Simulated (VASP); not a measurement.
The input files of a VASP run:

**INCAR**
```
GGA_COMPAT=F
ALGO=Normal
LNONCOLLINEAR=T
SYSTEM=Sb2Te3
LWAVE=F
EDIFF=1E-6
LMAXMIX=4   ! l cut-off of mixed one-centre charges
SIGMA=0.05   ! width (eV)
MAGMOM=15*0.0
ISMEAR=0
ISIF=2   ! forces and stress, cell fixed
NELM=100
LORBIT=11   ! lm-projected
LSORBIT=T
ENCUT=300
PREC=Accurate
LREAL=F
LASPH=T
LCHARG=F
GGA=PE   ! PBE
```

### POSCAR
```
Sb2Te3
1
    2.1151610000     1.2211890000    10.4113420000
   -2.1151610000     1.2211890000    10.4113420000
    0.0000000000    -2.4423780000    10.4113420000
Sb Te
2 3
Direct
  0.6042000000   0.6042000000   0.6042000000
  0.3958000000   0.3958000000   0.3958000000
  0.7825430000   0.7825430000   0.7825430000
  0.2174570000   0.2174570000   0.2174570000
  0.0000000000   0.0000000000   0.0000000000
```

**KPOINTS**
```
kpoints
0
Gamma
 4 4 4
```

POTCAR, in this order: Sb Te (PBE.64 set). Program: vasp_ncl.

Problem. Translate this PBE+SOC calculation to the unnamed code.

Solution. One equivalent input (not run):
Unnamed-code input:
```yaml
crystal:
  lattice:
    - [2.1151610, 1.2211890, 10.4113420]
    - [-2.1151610, 1.2211890, 10.4113420]
    - [0.0000000, -2.4423780, 10.4113420]
  atoms:
    - { symbol: Sb, position: [0.6042000, 0.6042000, 0.6042000] }
    - { symbol: Sb, position: [0.3958000, 0.3958000, 0.3958000] }
    - { symbol: Te, position: [0.7825430, 0.7825430, 0.7825430] }
    - { symbol: Te, position: [0.2174570, 0.2174570, 0.2174570] }
    - { symbol: Te, position: [0.0000000, 0.0000000, 0.0000000] }
kpoints:
  mp_grid: { grid: [4, 4, 4] }
hamiltonian:
  xc: pbe
  pseudopotentials: { kind: paw }
magnetization: { noncollinear: true, spin_orbit: true }
scf:
  occupations: { method: gaussian, width: 0.05 }
  max_iter: 100
output: { forces: true, stress: true, eigenvalues: true }
```
The two are equivalent in intent, not identical: each code has its own PAW files, so the cut-off isn't converted (ENCUT is set for VASP's; basis.ecutwfc is left out, and the unnamed code then takes the one that its files recommend); the unnamed code stops its SCF on the density residual and VASP on the energy change (EDIFF).

The structure comes from a computed database's Sb2Te3 entry; how it stands against other phases isn't given here. The cell was not relaxed at this level. The k-mesh is coarse (spacing up to 0.43 per Å, 2π included), so the numbers may not be converged in it. The run is one of a series of settings (GGA_COMPAT = .FALSE., LNONCOLLINEAR = .TRUE., LSORBIT = .TRUE., MAGMOM = 0.0 0.0 0.0 0.0 0.0 0.0 0.0 0.0 0.0 0.0 0.0 0.0 0.0 0.0 0.0, program vasp_ncl against the base run), some of them coarse on purpose.
